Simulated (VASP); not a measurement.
The cell holds one Ru (hcp) (1 0 -1 0) slab, with vacuum along c, ions free to move until forces fall under 0.03 eV/Å, no reconstruction beyond this cell, dipole correction on.

Consider the following.

```yaml
crystal:
  lattice:
    - [4.28968, 0.00000, 0.00000]
    - [0.00000, 2.72215, 0.00000]
    - [0.00000, 0.00000, 24.49702]
  atoms:
    - { symbol: Ru, position: [0.25000, 0.50000, 0.37136] }
    - { symbol: Ru, position: [0.75000, 0.00000, 0.34497] }
    - { symbol: Ru, position: [0.25000, 0.00000, 0.46618] }
    - { symbol: Ru, position: [0.75000, 0.50000, 0.43541] }
    - { symbol: Ru, position: [0.25000, 0.50000, 0.56459] }
    - { symbol: Ru, position: [0.75000, 0.00000, 0.53382] }
    - { symbol: Ru, position: [0.25000, 0.00000, 0.65503] }
    - { symbol: Ru, position: [0.75000, 0.50000, 0.62864] }
```

Calculation: PBE GGA, VASP's PBE PAW potentials (set 64) (plane waves; VASP 6.6.1). Run with 400 eV cut-off, 7×10×1 Γ-centred mesh, first-order Methfessel-Paxton smearing of 0.10 eV, potentials Ru_pv.

Slab and bulk use different k-meshes, so the surface energy is good to a few per cent at best.

### Question
Predict its surface energy, work function, band gap (on the k-mesh).

### Answer

The surface energy is 3.00 J/m², the work function is 4.73 eV and the band gap (on the k-mesh) is none (metal, semimetal or under 0.01 eV).

The cell is a thin slab with vacuum, built from Ru (hcp): (100) face.
